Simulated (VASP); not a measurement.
Level of theory: PBE GGA, VASP's PBE PAW potentials (set 64) (plane waves; VASP).

A VASP calculation is set up with these files.

File POSCAR:
```
ZrS2
1
    1.7110260977    -2.9635843293     0.0000000000
    1.7110260977     2.9635843293    -0.0000000000
   -0.0000000000    -0.0000000000     5.2021805461
Zr S
1 2
Direct
  0.0000000000   0.0000000000   0.0000000000
  0.3333330000   0.6666670000   0.2894665749
  0.6666670000   0.3333330000   0.7105334251
```

**INCAR**
```
# general
SYSTEM  = ZrS2
PREC    = Accurate
ENCUT   = 500   # plane-wave cut-off (eV)
LREAL   = .FALSE.   # projection in real space or not
LASPH   = .TRUE.

# electronic loop
EDIFF   = 1E-6   # SCF stop (eV)
NELM    = 100   # most electronic steps
ALGO    = Normal   # blocked Davidson
LMAXMIX = 4

# smearing
ISMEAR  = 1   # Methfessel-Paxton
SIGMA   = 0.1

# functional
GGA     = PE

# ions
IBRION  = 2   # conjugate gradients
NSW     = 40   # most ionic steps
ISIF    = 3   # ions, shape and volume
EDIFFG  = -0.02
PSTRESS = 300   # kbar

# output
LWAVE   = .FALSE.
LCHARG  = .FALSE.
```

### KPOINTS
```
K-points
0
G
 10 10 6
0 0 0
```

POTCAR, in this order: Zr_sv S (PBE.64 set). Program: vasp_std.

What VASP printed:

### OSZICAR
```
...
DAV:  13    -0.205938193638E+02    0.10071E-06   -0.18726E-06  2112   0.104E-02
   1 F= -.10715114E+02 E0= -.10715120E+02  d E =-.107151E+02
       N       E                     dE             d eps       ncg     rms          rms(c)
DAV:   1    -0.219625926646E+02   -0.13688E+01   -0.11120E+02  2488   0.101E+02    0.279E+01
DAV:   2    -0.192736400602E+02    0.26890E+01   -0.54013E+00  2400   0.237E+01    0.833E+00
DAV:   3    -0.186671876388E+02    0.60645E+00   -0.35053E+00  3288   0.138E+01    0.356E+00
DAV:   4    -0.187234136930E+02   -0.56226E-01   -0.21388E-01  2952   0.301E+00    0.186E+00
DAV:   5    -0.187496666399E+02   -0.26253E-01   -0.54833E-02  3800   0.131E+00    0.997E-01
DAV:   6    -0.187630964248E+02   -0.13430E-01   -0.36578E-02  3864   0.114E+00    0.210E-01
DAV:   7    -0.187633157908E+02   -0.21937E-03   -0.88358E-04  2904   0.279E-01    0.525E-02
DAV:   8    -0.187632845983E+02    0.31192E-04   -0.37019E-05  2984   0.585E-02    0.189E-02
DAV:   9    -0.187632829008E+02    0.16976E-05   -0.82844E-06  3136   0.218E-02    0.598E-03
DAV:  10    -0.187632832954E+02   -0.39463E-06   -0.17359E-06  1864   0.105E-02
   2 F= -.10374551E+02 E0= -.10374691E+02  d E =0.340564E+00
       N       E                     dE             d eps       ncg     rms          rms(c)
DAV:   1    -0.214055919269E+02   -0.26423E+01   -0.48917E+01  2656   0.709E+01    0.162E+01
DAV:   2    -0.205533095310E+02    0.85228E+00   -0.42991E+00  3096   0.192E+01    0.627E+00
DAV:   3    -0.201528351696E+02    0.40047E+00   -0.14971E+00  3360   0.935E+00    0.164E+00
DAV:   4    -0.201776059101E+02   -0.24771E-01   -0.92420E-02  2920   0.181E+00    0.927E-01
DAV:   5    -0.201961647015E+02   -0.18559E-01   -0.45913E-02  3816   0.102E+00    0.422E-01
DAV:   6    -0.201987225753E+02   -0.25579E-02   -0.47189E-03  3832   0.435E-01    0.211E-01
DAV:   7    -0.201990108181E+02   -0.28824E-03   -0.70778E-04  3800   0.218E-01    0.464E-02
DAV:   8    -0.201990046058E+02    0.62123E-05   -0.52478E-05  2992   0.606E-02    0.217E-02
DAV:   9    -0.201990132861E+02   -0.86803E-05   -0.12713E-05  3496   0.230E-02    0.602E-03
DAV:  10    -0.201990122773E+02    0.10087E-05   -0.84644E-07  1376   0.976E-03    0.371E-03
DAV:  11    -0.201990126561E+02   -0.37880E-06   -0.18158E-07  1312   0.411E-03
   3 F= -.10802012E+02 E0= -.10802163E+02  d E =-.868973E-01
       N       E                     dE             d eps       ncg     rms          rms(c)
DAV:   1    -0.201814219476E+02    0.17590E-01   -0.14960E-02  2584   0.119E+00    0.284E-01
DAV:   2    -0.201810929500E+02    0.32900E-03   -0.10214E-03  2528   0.321E-01    0.925E-02
DAV:   3    -0.201809939650E+02    0.98985E-04   -0.39954E-04  3312   0.154E-01    0.338E-02
DAV:   4    -0.201810042115E+02   -0.10246E-04   -0.27172E-05  2920   0.329E-02    0.173E-02
DAV:   5    -0.201810130770E+02   -0.88655E-05   -0.16505E-05  3512   0.212E-02    0.660E-03
DAV:   6    -0.201810148310E+02   -0.17541E-05   -0.72005E-07  1320   0.754E-03    0.150E-03
DAV:   7    -0.201810150756E+02   -0.24455E-06   -0.28021E-07  1208   0.396E-03
   4 F= -.10802157E+02 E0= -.10802312E+02  d E =-.870430E-01
       N       E                     dE             d eps       ncg     rms          rms(c)
DAV:   1    -0.201017886142E+02    0.79226E-01   -0.27487E+00  2304   0.120E+01    0.122E+00
DAV:   2    -0.200941396585E+02    0.76490E-02   -0.14241E-01  3128   0.306E+00    0.623E-01
DAV:   3    -0.200889256250E+02    0.52140E-02   -0.12801E-02  3440   0.916E-01    0.382E-01
DAV:   4    -0.200885874006E+02    0.33822E-03   -0.29016E-03  3608   0.326E-01    0.223E-01
DAV:   5    -0.200886780676E+02   -0.90667E-04   -0.72624E-04  3640   0.172E-01    0.152E-01
DAV:   6    -0.200887924655E+02   -0.11440E-03   -0.30575E-04  3704   0.981E-02    0.160E-02
DAV:   7    -0.200887999514E+02   -0.74860E-05   -0.22546E-05  3560   0.333E-02    0.618E-03
DAV:   8    -0.200888004214E+02   -0.47004E-06   -0.17392E-06  2408   0.110E-02
   5 F= -.10833100E+02 E0= -.10833226E+02  d E =-.309422E-01
       N       E                     dE             d eps       ncg     rms          rms(c)
DAV:   1    -0.200162237729E+02    0.72576E-01   -0.13320E+00  2304   0.839E+00    0.858E-01
DAV:   2    -0.200126507095E+02    0.35731E-02   -0.69828E-02  3152   0.213E+00    0.453E-01
DAV:   3    -0.200100965636E+02    0.25541E-02   -0.60155E-03  3424   0.631E-01    0.272E-01
DAV:   4    -0.200098877508E+02    0.20881E-03   -0.15728E-03  3632   0.239E-01    0.154E-01
DAV:   5    -0.200099328499E+02   -0.45099E-04   -0.35111E-04  3632   0.120E-01    0.107E-01
DAV:   6    -0.200099937987E+02   -0.60949E-04   -0.15433E-04  3704   0.690E-02    0.106E-02
DAV:   7    -0.200099979249E+02   -0.41262E-05   -0.11120E-05  3568   0.234E-02    0.440E-03
DAV:   8    -0.200099981386E+02   -0.21370E-06   -0.71493E-07  1448   0.736E-03
   6 F= -.10839265E+02 E0= -.10839445E+02  d E =-.371076E-01
       N       E                     dE             d eps       ncg     rms          rms(c)
DAV:   1    -0.200141447553E+02   -0.41468E-02   -0.31639E-03  2304   0.410E-01    0.419E-02
DAV:   2    -0.200141378974E+02    0.68579E-05   -0.16839E-04  3160   0.104E-01    0.238E-02
DAV:   3    -0.200141323263E+02    0.55711E-05   -0.12468E-05  3424   0.291E-02    0.142E-02
DAV:   4    -0.200141313593E+02    0.96700E-06   -0.37853E-06  2360   0.125E-02
   7 F= -.10839262E+02 E0= -.10839436E+02  d E =-.371046E-01
       N       E                     dE             d eps       ncg     rms          rms(c)
DAV:   1    -0.200227383610E+02   -0.86060E-02   -0.56536E-02  2304   0.200E+00    0.192E-01
DAV:   2    -0.200220723163E+02    0.66604E-03   -0.45839E-03  2904   0.461E-01    0.108E-01
DAV:   3    -0.200219705922E+02    0.10172E-03   -0.27570E-04  2992   0.116E-01    0.428E-02
DAV:   4    -0.200219386557E+02    0.31936E-04   -0.87728E-05  3344   0.731E-02    0.162E-02
DAV:   5    -0.200219381999E+02    0.45583E-06   -0.73011E-06  3144   0.183E-02
   8 F= -.10839535E+02 E0= -.10839737E+02  d E =-.272549E-03
       N       E                     dE             d eps       ncg     rms          rms(c)
DAV:   1    -0.200219553517E+02   -0.16696E-04   -0.13526E-06  1544   0.992E-03    0.195E-03
DAV:   2    -0.200219553289E+02    0.22781E-07   -0.20530E-07  1232   0.428E-03
   9 F= -.10839534E+02 E0= -.10839736E+02  d E =-.271870E-03
       N       E                     dE             d eps       ncg     rms          rms(c)
DAV:   1    -0.199960780076E+02    0.25877E-01   -0.50225E-02  2408   0.210E+00    0.452E-01
DAV:   2    -0.199951923860E+02    0.88562E-03   -0.32807E-03  2752   0.487E-01    0.161E-01
DAV:   3    -0.199949087490E+02    0.28364E-03   -0.92653E-04  3184   0.263E-01    0.477E-02
DAV:   4    -0.199949198980E+02   -0.11149E-04   -0.12129E-04  3472   0.662E-02    0.387E-02
DAV:   5    -0.199949337534E+02   -0.13855E-04   -0.13027E-05  3736   0.204E-02    0.159E-02
DAV:   6    -0.199949416618E+02   -0.79084E-05   -0.13889E-05  3704   0.224E-02    0.609E-03
DAV:   7    -0.199949425467E+02   -0.88484E-06   -0.36846E-07  1304   0.557E-03
  10 F= -.10839439E+02 E0= -.10839665E+02  d E =0.949404E-04
       N       E                     dE             d eps       ncg     rms          rms(c)
DAV:   1    -0.200129278168E+02   -0.17986E-01   -0.20911E-02  2416   0.135E+00    0.291E-01
DAV:   2    -0.200125657528E+02    0.36206E-03   -0.13724E-03  2744   0.315E-01    0.104E-01
DAV:   3    -0.200124478932E+02    0.11786E-03   -0.38927E-04  3144   0.170E-01    0.306E-02
DAV:   4    -0.200124496236E+02   -0.17304E-05   -0.52811E-05  3480   0.433E-02    0.248E-02
DAV:   5    -0.200124510792E+02   -0.14555E-05   -0.50210E-06  3304   0.130E-02    0.103E-02
DAV:   6    -0.200124504718E+02    0.60735E-06   -0.62707E-06  3448   0.148E-02
  11 F= -.10839578E+02 E0= -.10839788E+02  d E =-.437541E-04
```

File OUTCAR:
```
------------------------ aborting loop because EDIFF is reached ----------------------------------------
  FORCE on cell =-STRESS in cart. coord.  units (eV):
  Direction    XX          YY          ZZ          XY          YZ          ZX
  --------------------------------------------------------------------------------------
  Total        9.1706573      9.1706601      9.1678655      0.0000000     -0.0000000      0.0000000
  in kB      299.9275441    299.9276340    299.8362375      0.0000000     -0.0000000      0.0000000
  external PRESSURE =      -0.1028615 kB  Pullay stress =     300.0000000 kB
  volume of cell :       48.99
      direct lattice vectors                 reciprocal lattice vectors
     1.662419656 -2.879395740  0.000000000     0.300766415 -0.173647545 -0.000000000
     1.662419656  2.879395740 -0.000000000     0.300766415  0.173647545  0.000000000
    -0.000000000 -0.000000000  5.117085546     0.000000000  0.000000000  0.195423741
 POSITION                                       TOTAL-FORCE (eV/Angst)
 -----------------------------------------------------------------------------------
      0.00000      0.00000      0.00000        -0.000000      0.000000      0.000000
      1.66242      0.95980      1.53060        -0.000000     -0.000000      0.010395
      1.66242     -0.95980      3.58649         0.000000     -0.000000     -0.010395
 -----------------------------------------------------------------------------------
    total drift:                               -0.000000      0.000000      0.000000
  FREE ENERGIE OF THE ION-ELECTRON SYSTEM (eV)
  ---------------------------------------------------
  free  energy   TOTEN  =       -20.0124504718 eV

  energy  without entropy=      -20.0130827324  energy(sigma->0) =      -20.01266123
  enthalpy is  TOTEN    =       -10.8395777284 eV   P V=        9.1728727434

 reached required accuracy - stopping structural energy minimisation
```
(Selected blocks of OUTCAR.)

**CONTCAR**
```
ZrS2
   1.00000000000000
     1.6624196563357783   -2.8793957399700947    0.0000000000000000
     1.6624196563357783    2.8793957399700947   -0.0000000000000000
    -0.0000000000000000   -0.0000000000000000    5.1170855458795650
  Zr              S
     1     2
Direct
     0.0000000000000000    0.0000000000000000    0.0000000000000000
     0.3333330000000032    0.6666669999999968    0.2991152711659391
     0.6666669999999968    0.3333330000000032    0.7008847288340611
```

Energy and stress use the plane-wave basis of the starting cell. Without a dispersion term in the relaxation, distances and binding between the weakly bound layers, chains or molecules are unreliable, and so is what depends on them.

The compound is ZrS2 in the 1T layered structure. This run relaxes it under an external pressure of 30 GPa. Symmetry was kept, so distortions that lower it aren't found.
